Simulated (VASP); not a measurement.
A periodic (001) film of ZnSe (zinc blende) under uniaxial in-plane strain along a face diagonal of the cubic cell, the other in-plane axis held fixed, normal axis and ions relaxed with LDA. Gaps from mBJ in VASP (PAW), without spin–orbit coupling, over mesh and path in the film cell's folded zone.

```
strain (%)  gap (eV)
----------  --------
-1             2.934
+1             2.923
```

Problem. Take the line through the two rows and predict the gap at -2 %.

Solution. The slope is -0.006 eV per cent, which gives 2.929 + (-0.006)(-2) = 2.94 eV. The run gave 2.89 eV, -0.05 eV from the line, so the dependence isn't linear over this range; the two rows lie on either side of a kink near zero strain. Strain of either sign splits the degenerate valence-band top and pushes one branch up, so the gap falls under both compression and tension, and the line through the two rows gives the slope of neither side.

The compound is ZnSe in the zinc blende structure.
